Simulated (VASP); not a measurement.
Consider the following.

```xyz
4
Lattice="3.7354 0.0000 0.0000 0.0000 3.7354 0.0000 0.0000 0.0000 3.7354" Properties=species:S:1:pos:R:3 pbc="T T T"
Cu     0.0080     1.7854     1.7723
Cu     1.9132    -0.0358     1.9227
Cu     1.8795     1.8964     0.0328
Au    -0.0653     0.0894     0.0077
```

Method: PBE GGA, VASP's PBE PAW potentials (set 64) (plane waves; VASP). Settings: 300 eV cut-off, 6×6×6 Γ-centred mesh, Fermi-Dirac smearing of 0.10 eV, potentials Cu Au.

At this cut-off the stress carries a Pulay error, which pulls relaxed volumes low.

Task: Give the stress tensor in GPa (positive for a compressed cell).

Result: 
```
5.16  0.07  0.62
0.07  6.05  1.75
0.62  1.75  7.21
```
The pressure is its mean diagonal, 6.14 GPa.

The structure comes from a computed database's Cu3Au entry; how it stands against other phases isn't given here. The cell was not relaxed at this level, atoms are displaced from their ideal sites.
